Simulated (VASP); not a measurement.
W (space group Fm-3m): computed properties

Computed with r2SCAN meta-GGA, VASP's PBE PAW potentials (set 64) (plane waves; VASP).

```json
{
  "space_group": "Fm-3m (225)",
  "cell": "a = b = c = 4.0222 Å, α = β = γ = 90.00°",
  "volume_per_atom": "16.27 Å³/atom",
  "band gap (over mesh and band path)": "none (metal, semimetal or under 0.01 eV)",
  "band_gap_with_spin_orbit_coupling": "none (metallic)",
  "density": "18.77 g/cm³"
}
```

```yaml
crystal:
  lattice:
    - [0.00000, 2.01109, 2.01109]
    - [2.01109, 0.00000, 2.01109]
    - [2.01109, 2.01109, 0.00000]
  atoms:
    - { symbol: W, position: [0.00000, 0.00000, 0.00000] }
```

Unless said otherwise, spin-orbit coupling is left out, though it shifts the bands of the heavy elements here.

The structure comes from a measured W entry (Fm-3m) of the Crystallography Open Database, whose conditions weren't checked. This is fcc tungsten, not the stable phase, which is bcc. It was relaxed first. Symmetry was kept, so distortions that lower it aren't found.
